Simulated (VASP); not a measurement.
Runs of VASP 6.6.1 on HoO. The structure is hexagonal, space group P-6m2 (No. 187). Conventional cell: a = 3.064 Å, b = 3.064 Å, c = 2.990 Å, α = 90.00°, β = 90.00°, γ = 120.00°. Ho (site symmetry -6m2) is surrounded by 6 O at 2.32 Å. O (site symmetry -6m2) has 6 Ho at 2.32 Å as nearest neighbours. The cell comes from a database or a generator and needn't be the stable form of this composition.

```csv
level,spin,U,gap on the mesh (eV),pressure (GPa),moment (μB)
r2SCAN+U,"collinear, ferromagnetic start",Ho f U = 4 eV,none,33.2,4.82
PBEsol+U,off,Ho f U = 7 eV,none,23.2,-
r2SCAN+U,off,Ho f U = 4 eV,none,(a),-
r2SCAN+U,off,Ho f U = 2 eV,none,30.6,-
r2SCAN+U,"collinear, zero start",Ho f U = 4 eV,none,28.5,3.74
```

Alike in all rows: task single point; potentials or basis VASP PAW PBE potentials, release 64 (Ho, O); cell as given; k mesh 7 × 7 × 6; cutoff (eV) 520; smearing gaussian 0.05 eV.

Problem. Estimate the missing entries.

Solution. (a) 27.9.

Caveats: the PAW data sets were made with another functional, which shifts forces and pressure a little; the pressure on the cell as given is tens of GPa (some runs); an odd number of electrons without spin polarisation forces a metal (some runs); a magnetic or distorted state may lie lower (some runs); U without spin polarisation on a metal has little footing (some runs); the magnetic or orbital state may not be the lowest (some runs); spin-orbit coupling is left out, which moves the levels of the heavy elements (some runs).

A k mesh can miss the band edges, and the runs leave out spin-orbit coupling on Ho.

A gap of «none» marks a metal or a gap under the smearing width.

Not every run made on this cell is shown here.

Wall-clock times with 2 atoms in the input: r2SCAN+U single point (4 runs), 51 s to 4 min each on one MPI rank of Intel Xeon 6975P-C (Granite Rapids); PBEsol+U single point, 79 s on one MPI rank of AMD EPYC 7571. Launch command: `mpirun -np 1 vasp_std > vasp.out`. This isn't a like-for-like benchmark. The hosts were shared, so the times are rough.
